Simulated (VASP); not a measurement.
Calculation: PBE GGA with D3 dispersion (Becke-Johnson damping), VASP's PBE PAW potentials (set 64) (plane waves; VASP 6.6.1).

VASP ran on this input.

INCAR:
```
# general
SYSTEM  = Pd slab of C/Pd
PREC    = Normal
ENCUT   = 450
LREAL   = Auto
LASPH   = .True.
SYMPREC = 1E-4

# electronic loop
EDIFF   = 1E-5   # SCF stop (eV)
NELM    = 100   # most electronic steps
NELMIN  = 4
ALGO    = Normal   # blocked Davidson
LMAXMIX = 4   # l cut-off of mixed one-centre charges

# smearing
ISMEAR  = 1
SIGMA   = 0.1

# functional
GGA     = PE   # PBE
IVDW    = 12   # D3, Becke-Johnson

# ions
IBRION  = 2
NSW     = 70   # most ionic steps
ISIF    = 2
EDIFFG  = -0.03   # ionic stop

# output
LWAVE   = .True.
LCHARG  = .False.

# other
LDIPOL  = .True.
IDIPOL  = 3
DIPOL   = 0.5 0.5 0.5
```

### POSCAR
```
Pd slab of C/Pd
1
    4.9200000000     0.0000000000     0.0000000000
   -2.4600000000     4.2608450000     0.0000000000
    0.0000000000     0.0000000000    21.7376780000
Pd
12
Direct
  0.0000000000   0.0000000000   0.3450230000
  0.3333330000   0.3333330000   0.4483410000
  0.3333330000   0.0000000000   0.5516590000
  0.0000000000   0.0000000000   0.6549770000
  0.3333330000   0.6666670000   0.3450230000
  0.6666670000   1.0000000000   0.4483410000
  0.6666670000   0.6666670000   0.5516590000
  0.3333330000   0.6666670000   0.6549770000
  0.6666670000   0.3333330000   0.3450230000
  0.0000000000   0.6666670000   0.4483410000
  0.0000000000   0.3333330000   0.5516590000
  0.6666670000   0.3333330000   0.6549770000
```

### KPOINTS
```
Automatic mesh
0
G
6 6 1
```

POTCAR, in this order: Pd (PBE.64 set). Program: vasp_std.

The run wrote:

### OSZICAR
```
       N       E                     dE             d eps       ncg     rms          rms(c)
DAV:   1     0.723274978430E+03    0.72327E+03   -0.51150E+04  1008   0.129E+03
DAV:   2    -0.218152090089E+02   -0.74509E+03   -0.70500E+03  1168   0.290E+02
DAV:   3    -0.603981568848E+02   -0.38583E+02   -0.35063E+02  1192   0.598E+01
DAV:   4    -0.617286438399E+02   -0.13305E+01   -0.13055E+01  1184   0.114E+01
DAV:   5    -0.617737733551E+02   -0.45130E-01   -0.45059E-01  1248   0.208E+00    0.198E+01
DAV:   6    -0.591081359541E+02    0.26656E+01   -0.94538E+00  1040   0.137E+01    0.993E+00
DAV:   7    -0.596176102393E+02   -0.50947E+00   -0.34526E+00  1160   0.938E+00    0.853E+00
DAV:   8    -0.600277866470E+02   -0.41018E+00   -0.84291E+00  1192   0.202E+01    0.111E+01
DAV:   9    -0.589093512184E+02    0.11184E+01   -0.13934E+00  1184   0.893E+00    0.206E+00
DAV:  10    -0.588859538039E+02    0.23397E-01   -0.13862E-01  1120   0.186E+00    0.408E-01
DAV:  11    -0.588843159656E+02    0.16378E-02   -0.66129E-03  1104   0.383E-01    0.368E-01
DAV:  12    -0.588834775862E+02    0.83838E-03   -0.11324E-03  1144   0.166E-01    0.198E-01
DAV:  13    -0.588830813377E+02    0.39625E-03   -0.18452E-03  1104   0.268E-01    0.121E-01
DAV:  14    -0.588828399099E+02    0.24143E-03   -0.56348E-04  1056   0.131E-01    0.384E-02
DAV:  15    -0.588830184959E+02   -0.17859E-03   -0.97111E-05  1056   0.428E-02    0.395E-02
DAV:  16    -0.588831010274E+02   -0.82531E-04   -0.94068E-05   976   0.385E-02    0.921E-03
DAV:  17    -0.588832193148E+02   -0.11829E-03   -0.12654E-05   736   0.106E-02    0.702E-03
DAV:  18    -0.588833210849E+02   -0.10177E-03   -0.34411E-05   808   0.106E-02    0.802E-03
DAV:  19    -0.588834187278E+02   -0.97643E-04   -0.69212E-06   664   0.111E-02    0.431E-03
DAV:  20    -0.588835098543E+02   -0.91126E-04   -0.41746E-06   640   0.411E-03    0.261E-03
DAV:  21    -0.588835630243E+02   -0.53170E-04   -0.47818E-06   696   0.305E-03    0.151E-03
DAV:  22    -0.588835747899E+02   -0.11766E-04   -0.69859E-07   640   0.174E-03    0.491E-04
DAV:  23    -0.588835785755E+02   -0.37856E-05   -0.42593E-07   608   0.111E-03
   1 F= -.64502886E+02 E0= -.64494279E+02  d E =-.645029E+02
       N       E                     dE             d eps       ncg     rms          rms(c)
DAV:   1    -0.588838531517E+02   -0.27836E-03   -0.77436E+00  1008   0.902E+00    0.380E-01
DAV:   2    -0.588988788938E+02   -0.15026E-01   -0.12349E-01  1032   0.164E+00    0.789E-01
DAV:   3    -0.588945278921E+02    0.43510E-02   -0.33823E-02  1040   0.121E+00    0.434E-01
DAV:   4    -0.588932100979E+02    0.13178E-02   -0.22247E-03  1096   0.299E-01    0.187E-01
DAV:   5    -0.588929453247E+02    0.26477E-03   -0.23376E-03  1024   0.230E-01    0.102E-01
DAV:   6    -0.588928788521E+02    0.66473E-04   -0.35488E-04  1024   0.130E-01    0.289E-02
DAV:   7    -0.588928666936E+02    0.12159E-04   -0.23569E-05   656   0.197E-02    0.138E-02
DAV:   8    -0.588928648163E+02    0.18773E-05   -0.15989E-05   584   0.137E-02
   2 F= -.64527767E+02 E0= -.64519556E+02  d E =-.248816E-01
       N       E                     dE             d eps       ncg     rms          rms(c)
DAV:   1    -0.588119443725E+02    0.80922E-01   -0.69847E+01  1008   0.272E+01    0.120E+00
DAV:   2    -0.589369184918E+02   -0.12497E+00   -0.10972E+00  1048   0.480E+00    0.202E+00
DAV:   3    -0.589131143887E+02    0.23804E-01   -0.30690E-01  1032   0.360E+00    0.151E+00
DAV:   4    -0.588967377589E+02    0.16377E-01   -0.27508E-02  1120   0.108E+00    0.558E-01
DAV:   5    -0.588941161104E+02    0.26216E-02   -0.20383E-02  1032   0.633E-01    0.221E-01
DAV:   6    -0.588938003675E+02    0.31574E-03   -0.18560E-03  1056   0.287E-01    0.800E-02
DAV:   7    -0.588937277953E+02    0.72572E-04   -0.17142E-04  1064   0.539E-02    0.613E-02
DAV:   8    -0.588936789745E+02    0.48821E-04   -0.11837E-04  1040   0.437E-02    0.136E-02
DAV:   9    -0.588936822222E+02   -0.32477E-05   -0.21226E-05   648   0.162E-02
   3 F= -.64575909E+02 E0= -.64568570E+02  d E =-.730234E-01
       N       E                     dE             d eps       ncg     rms          rms(c)
DAV:   1    -0.588558518135E+02    0.37827E-01   -0.17110E+01  1008   0.134E+01    0.614E-01
DAV:   2    -0.588852756506E+02   -0.29424E-01   -0.26098E-01  1048   0.233E+00    0.940E-01
DAV:   3    -0.588812829586E+02    0.39927E-02   -0.66709E-02  1048   0.175E+00    0.811E-01
DAV:   4    -0.588765684143E+02    0.47145E-02   -0.76072E-03  1080   0.567E-01    0.304E-01
DAV:   5    -0.588759186779E+02    0.64974E-03   -0.56531E-03  1024   0.337E-01    0.112E-01
DAV:   6    -0.588758215210E+02    0.97157E-04   -0.54257E-04  1048   0.155E-01    0.404E-02
DAV:   7    -0.588758024905E+02    0.19031E-04   -0.38567E-05   888   0.234E-02    0.273E-02
DAV:   8    -0.588757935345E+02    0.89560E-05   -0.30149E-05   720   0.203E-02
   4 F= -.64581769E+02 E0= -.64574710E+02  d E =-.788829E-01
       N       E                     dE             d eps       ncg     rms          rms(c)
DAV:   1    -0.588658257919E+02    0.99767E-02   -0.92993E+00  1008   0.954E+00    0.414E-01
DAV:   2    -0.588841998223E+02   -0.18374E-01   -0.15374E-01  1064   0.181E+00    0.895E-01
DAV:   3    -0.588780643469E+02    0.61355E-02   -0.31302E-02  1056   0.125E+00    0.329E-01
DAV:   4    -0.588770120077E+02    0.10523E-02   -0.25751E-03  1040   0.314E-01    0.154E-01
DAV:   5    -0.588768726369E+02    0.13937E-03   -0.24823E-03  1048   0.184E-01    0.112E-01
DAV:   6    -0.588767575840E+02    0.11505E-03   -0.47551E-04  1048   0.143E-01    0.335E-02
DAV:   7    -0.588767430658E+02    0.14518E-04   -0.58061E-05  1016   0.339E-02    0.947E-03
DAV:   8    -0.588767450569E+02   -0.19911E-05   -0.82128E-06   600   0.104E-02
   5 F= -.64599063E+02 E0= -.64593097E+02  d E =-.172944E-01
       N       E                     dE             d eps       ncg     rms          rms(c)
DAV:   1    -0.588174907990E+02    0.59252E-01   -0.34505E+01  1008   0.184E+01    0.842E-01
DAV:   2    -0.588874534689E+02   -0.69963E-01   -0.58727E-01  1064   0.358E+00    0.173E+00
DAV:   3    -0.588631275164E+02    0.24326E-01   -0.13170E-01  1040   0.255E+00    0.635E-01
DAV:   4    -0.588592034083E+02    0.39241E-02   -0.10122E-02  1040   0.633E-01    0.291E-01
DAV:   5    -0.588586950974E+02    0.50831E-03   -0.87793E-03  1048   0.343E-01    0.198E-01
DAV:   6    -0.588582997815E+02    0.39532E-03   -0.15607E-03  1056   0.257E-01    0.602E-02
DAV:   7    -0.588582534621E+02    0.46319E-04   -0.19813E-04  1040   0.617E-02    0.182E-02
DAV:   8    -0.588582547450E+02   -0.12830E-05   -0.30347E-05   808   0.184E-02
   6 F= -.64612174E+02 E0= -.64608485E+02  d E =-.304057E-01
```

OUTCAR:
```
------------------------ aborting loop because EDIFF is reached ----------------------------------------
 Edisp (eV)   -5.75392
  FORCE on cell =-STRESS in cart. coord.  units (eV):
  Direction    XX          YY          ZZ          XY          YZ          ZX
  --------------------------------------------------------------------------------------
  Total     -13.72190   -13.72190     0.09807     0.00000     0.00000    -0.00000
  in kB     -48.24484   -48.24484     0.34480     0.00000     0.00000    -0.00000
  external pressure =      -32.05 kB  Pullay stress =        0.00 kB
  volume of cell :      455.69
      direct lattice vectors                 reciprocal lattice vectors
     4.920000000  0.000000000  0.000000000     0.203252033  0.117347615  0.000000000
    -2.460000000  4.260845000  0.000000000     0.000000000  0.234695231  0.000000000
     0.000000000  0.000000000 21.737678000     0.000000000  0.000000000  0.046003074
 POSITION                                       TOTAL-FORCE (eV/Angst)
 -----------------------------------------------------------------------------------
     -0.00000      0.00000      7.60892        -0.000000     -0.000000     -0.011701
      0.82000      1.42028      9.79759        -0.000000      0.000000     -0.029974
      1.64000      0.00000     11.94009        -0.000000     -0.000000      0.029974
      4.92000      0.00000     14.12876         0.000000     -0.000000      0.011701
     -0.00000      2.84056      7.60892         0.000000      0.000000     -0.011701
      3.28000      0.00000      9.79759        -0.000000     -0.000000     -0.029974
      1.64000      2.84056     11.94009         0.000000     -0.000000      0.029974
     -0.00000      2.84056     14.12876         0.000000     -0.000000      0.011701
      2.46000      1.42028      7.60892        -0.000000      0.000000     -0.011701
     -1.64000      2.84056      9.79759         0.000000     -0.000000     -0.029974
     -0.82000      1.42028     11.94009         0.000000      0.000000      0.029974
      2.46000      1.42028     14.12876        -0.000000     -0.000000      0.011701
 -----------------------------------------------------------------------------------
    total drift:                                0.000000      0.000000      0.000000
  FREE ENERGIE OF THE ION-ELECTRON SYSTEM (eV)
  ---------------------------------------------------
  free  energy   TOTEN  =       -64.6121742312 eV

  energy  without entropy=      -64.6011068773  energy(sigma->0) =      -64.60848511

 reached required accuracy - stopping structural energy minimisation
```
(Selected blocks of OUTCAR.)

**CONTCAR**
```
Pd slab of C/Pd
   1.00000000000000
     4.9199999999999999    0.0000000000000000    0.0000000000000000
    -2.4600000000000000    4.2608449999999998    0.0000000000000000
     0.0000000000000000    0.0000000000000000   21.7376779999999989
  Pd
    12
Direct
     0.0000000000000000    0.0000000000000000    0.3500336080201671
     0.3333330000000032    0.3333330000000032    0.4507190396967852
     0.3333330000000032    0.0000000000000000    0.5492809603032145
     1.0000000000000000    0.0000000000000000    0.6499663919798327
     0.3333330000000032    0.6666669999999968    0.3500336080201671
     0.6666669999999968    0.0000000000000000    0.4507190396967852
     0.6666669999999968    0.6666669999999968    0.5492809603032145
     0.3333330000000032    0.6666669999999968    0.6499663919798327
     0.6666669999999968    0.3333330000000032    0.3500336080201671
     0.0000000000000000    0.6666669999999968    0.4507190396967852
     0.0000000000000000    0.3333330000000032    0.5492809603032145
     0.6666669999999968    0.3333330000000032    0.6499663919798327
```

**OUTCAR**
```
 val. band max:        0.5688183902   @ k =   0.3333   0.0000   0.0000

 cond. band min:       0.5812622916   @ k =   0.1667   0.0000   0.0000


 Fermi energy:         0.5779556295

 k-point     1 :       0.0000    0.0000    0.0000
  band No.  band energies     occupation
      1      -5.8095      2.00000
      2      -4.6224      2.00000
      3      -4.1854      2.00000
      4      -3.8964      2.00000
      5      -3.4812      2.00000
      6      -3.4811      2.00000
      7      -3.4115      2.00000
      8      -3.4115      2.00000
      9      -3.4115      2.00000
     10      -3.4115      2.00000
     11      -2.9229      2.00000
     12      -2.9229      2.00000
     13      -2.9228      2.00000
     14      -2.9228      2.00000
     15      -2.6979      2.00000
     16      -2.6978      2.00000
     17      -2.5340      2.00000
     18      -2.5339      2.00000
     19      -2.1487      2.00000
     20      -2.1487      2.00000
     21      -2.1085      2.00000
     22      -2.1085      2.00000
     23      -1.9485      2.00000
     24      -1.9485      2.00000
     25      -1.9484      2.00000
     26      -1.9484      2.00000
     27      -1.7610      2.00000
     28      -1.7323      2.00000
     29      -1.6242      2.00000
     30      -1.6242      2.00000
     31      -1.5340      2.00000
     32      -1.5340      2.00000
     33      -1.4244      2.00000
     34      -1.4243      2.00000
     35      -1.4243      2.00000
     36      -1.4243      2.00000
     37      -1.4129      2.00000
     38      -1.4129      2.00000
     39      -1.4128      2.00000
     40      -1.4128      2.00000
     41      -0.7766      2.00000
     42      -0.6224      2.00000
     43      -0.6224      2.00000
     44      -0.5828      2.00000
     45      -0.5828      2.00000
     46      -0.4427      2.00000
     47      -0.4427      2.00000
     48      -0.3932      2.00000
     49      -0.3932      2.00000
     50      -0.3931      2.00000
     51      -0.3931      2.00000
...
```

The cell is a thin slab with vacuum, built from Pd (fcc) and run without spin polarisation. Its in-plane cell is held fixed at 4.92 Å to match graphite for a C/Pd contact, so the Pd is stretched in the plane: the in-plane stress stays at about -48 kB after the ions relax. Its energy, layer spacings and bands are those of strained Pd, not of a slab at palladium's own lattice constant.
